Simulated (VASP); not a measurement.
A cell of Be (hcp) near equilibrium:

```xyz
2
Lattice="1.1334 -1.9630 0.0000 1.1334 1.9630 0.0000 0.0000 0.0000 3.5575" Properties=species:S:1:pos:R:3 pbc="T T T"
Be     1.1334     0.6543     0.8894
Be     1.1334    -0.6543     2.6681
```

All values below come from PBE GGA, VASP's PBE PAW potentials (set 64) (plane waves; VASP).

```tsv
run	ΔE (meV/atom)	σxx	σyy	σzz	largest shear component, with its sign (GPa)	largest force (eV/Å)
as it is	0.0	-0.90	-0.90	1.90	0.00	0.000
after one change	19.8	-1.14	-0.57	3.16	-3.87	0.532
```
Stress is in GPa, positive when the cell is compressed.

Q: What was changed between the two runs?
(A) isotropic strain of -3.0 %
(B) biaxial strain of +1.0 % in the xz plane with the ions relaxed
(C) atom 1 (Be) moved by -0.200 Å along y
(D) atom 2 (Be) moved by 0.150 Å along x

A: D, atom 2 (Be) moved by 0.150 Å along x

The compound is Be in the hcp structure.
